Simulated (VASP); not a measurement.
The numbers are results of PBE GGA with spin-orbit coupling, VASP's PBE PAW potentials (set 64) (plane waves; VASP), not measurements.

VASP ran on this input.

KPOINTS:
```
K-points
0
gamma
7 7 7
```

KPOINTS_OPT:
```
k-points along high-symmetry lines
10
Line-mode
Reciprocal
  0.000000   0.000000   0.000000 ! GAMMA
  0.500000   0.000000   0.500000 ! X

  0.500000   0.000000   0.500000 ! X
  0.625000   0.250000   0.625000 ! U

  0.375000   0.375000   0.750000 ! K
  0.000000   0.000000   0.000000 ! GAMMA

  0.000000   0.000000   0.000000 ! GAMMA
  0.500000   0.500000   0.500000 ! L

  0.500000   0.500000   0.500000 ! L
  0.500000   0.250000   0.750000 ! W

  0.500000   0.250000   0.750000 ! W
  0.500000   0.000000   0.500000 ! X
```

**INCAR**
```
SIGMA=0.05
EDIFF=1E-6   ! SCF stop (eV)
NELM=100   ! most electronic steps
LWAVE=F
LCHARG=F
LASPH=T   ! aspherical one-centre terms
ISMEAR=-1
PREC=Accurate
LORBIT=11   ! lm-projected
ALGO=Normal
GGA=PE
MAGMOM=9*0.0
ENCUT=400   ! plane-wave cut-off (eV)
GGA_COMPAT=F
LSORBIT=T
LNONCOLLINEAR=T
SYSTEM=CdF2
LREAL=F
ISIF=2   ! forces and stress, cell fixed
LMAXMIX=4
```

File POSCAR:
```
CdF2
1
    0.0000000000     2.7059210000     2.7059210000
    2.7059210000     0.0000000000     2.7059210000
    2.7059210000     2.7059210000     0.0000000000
Cd F
1 2
Direct
  0.0000000000   0.0000000000   0.0000000000
  0.2500000000   0.2500000000   0.2500000000
  0.7500000000   0.7500000000   0.7500000000
```

POTCAR, in this order: Cd F (PBE.64 set). Program: vasp_ncl.

The run wrote:

**OSZICAR**
```
       N       E                     dE             d eps       ncg     rms          rms(c)
DAV:   1     0.200903544930E+03    0.20090E+03   -0.13078E+04  1368   0.127E+03
DAV:   2    -0.159308957869E+01   -0.20250E+03   -0.19575E+03  1466   0.377E+02
DAV:   3    -0.125183877384E+02   -0.10925E+02   -0.10871E+02  1518   0.974E+01
DAV:   4    -0.125830283664E+02   -0.64641E-01   -0.64607E-01  1474   0.762E+00
DAV:   5    -0.125832549278E+02   -0.22656E-03   -0.22655E-03  1468   0.429E-01    0.103E+01
DAV:   6    -0.109130638761E+02    0.16702E+01   -0.41460E+00  1918   0.440E+01    0.754E+00
DAV:   7    -0.109523060162E+02   -0.39242E-01   -0.92611E-01  1380   0.999E+00    0.443E+00
DAV:   8    -0.109429896680E+02    0.93163E-02   -0.15265E-01  1428   0.436E+00    0.816E-01
DAV:   9    -0.109315248484E+02    0.11465E-01   -0.33055E-02  1714   0.284E+00    0.219E-01
DAV:  10    -0.109320654665E+02   -0.54062E-03   -0.37194E-03  1366   0.588E-01    0.111E-01
DAV:  11    -0.109323330756E+02   -0.26761E-03   -0.12960E-04  1392   0.222E-01    0.306E-02
DAV:  12    -0.109323729699E+02   -0.39894E-04   -0.58070E-05  1430   0.107E-01    0.200E-02
DAV:  13    -0.109323709888E+02    0.19811E-05   -0.84890E-06  1474   0.418E-02    0.482E-03
DAV:  14    -0.109323719486E+02   -0.95978E-06   -0.31418E-06  1392   0.176E-02
   1 F= -.10932372E+02 E0= -.10932372E+02  d E =-.100193E-10  mag=     0.0000    -0.0000     0.0000
       N       E                     dE             ncg
       N       E                     dE             ncg
       N       E                     dE             ncg
```

File OUTCAR:
```
------------------------ aborting loop because EDIFF is reached ----------------------------------------
  FORCE on cell =-STRESS in cart. coord.  units (eV):
  Direction    XX          YY          ZZ          XY          YZ          ZX
  --------------------------------------------------------------------------------------
  Total       -1.2245719     -1.2245719     -1.2245719      0.0000000      0.0000000      0.0000000
  in kB      -49.5130324    -49.5130324    -49.5130324      0.0000000      0.0000000      0.0000000
  external PRESSURE =     -49.5130324 kB  Pullay stress =       0.0000000 kB
  volume of cell :       39.63
      direct lattice vectors                 reciprocal lattice vectors
     0.000000000  2.705921000  2.705921000    -0.184779970  0.184779970  0.184779970
     2.705921000  0.000000000  2.705921000     0.184779970 -0.184779970  0.184779970
     2.705921000  2.705921000  0.000000000     0.184779970  0.184779970 -0.184779970
 POSITION                                       TOTAL-FORCE (eV/Angst)
 -----------------------------------------------------------------------------------
      0.00000      0.00000      0.00000        -0.000000     -0.000000     -0.000000
      1.35296      1.35296      1.35296        -0.000000     -0.000000     -0.000000
      4.05888      4.05888      4.05888         0.000000      0.000000      0.000000
 -----------------------------------------------------------------------------------
    total drift:                                0.000000      0.000000      0.000000
  FREE ENERGIE OF THE ION-ELECTRON SYSTEM (eV)
  ---------------------------------------------------
  free  energy   TOTEN  =       -10.9323719486 eV

  energy  without entropy=      -10.9323719486  energy(sigma->0) =      -10.93237195

 total charge

# of ion       s       p       d       tot
------------------------------------------
    1        0.228   0.191   9.686  10.104
    2        1.774   4.359   0.000   6.133
    3        1.774   4.359   0.000   6.133
--------------------------------------------------
tot          3.776   8.909   9.686  22.371

 magnetization (x)

# of ion       s       p       d       tot
------------------------------------------
    1       -0.000   0.000   0.000   0.000
    2        0.000   0.000   0.000   0.000
    3        0.000   0.000   0.000   0.000
--------------------------------------------------
tot          0.000   0.000   0.000   0.000

 magnetization (y)

# of ion       s       p       d       tot
------------------------------------------
    1       -0.000  -0.000   0.000  -0.000
    2        0.000   0.000   0.000   0.000
    3        0.000   0.000   0.000   0.000
--------------------------------------------------
tot         -0.000  -0.000   0.000  -0.000

 magnetization (z)

# of ion       s       p       d       tot
------------------------------------------
    1        0.000   0.000   0.000   0.000
    2        0.000   0.000   0.000   0.000
    3        0.000   0.000   0.000   0.000
--------------------------------------------------
tot          0.000   0.000   0.000   0.000

 Ion:    1  E_soc:     -0.0454228

 Ion:    2  E_soc:     -0.0005214

 Ion:    3  E_soc:     -0.0005214
```
(Selected blocks of OUTCAR.)

At this cut-off the stress carries a Pulay error, which pulls relaxed volumes low.

The structure comes from a computed database's CdF2 entry; how it stands against other phases isn't given here. The cell was not relaxed at this level. The run is one of a series of settings (GGA_COMPAT = .FALSE., LNONCOLLINEAR = .TRUE., LSORBIT = .TRUE., MAGMOM = 0.0 0.0 0.0 0.0 0.0 0.0 0.0 0.0 0.0, program vasp_ncl against the base run), some of them coarse on purpose.
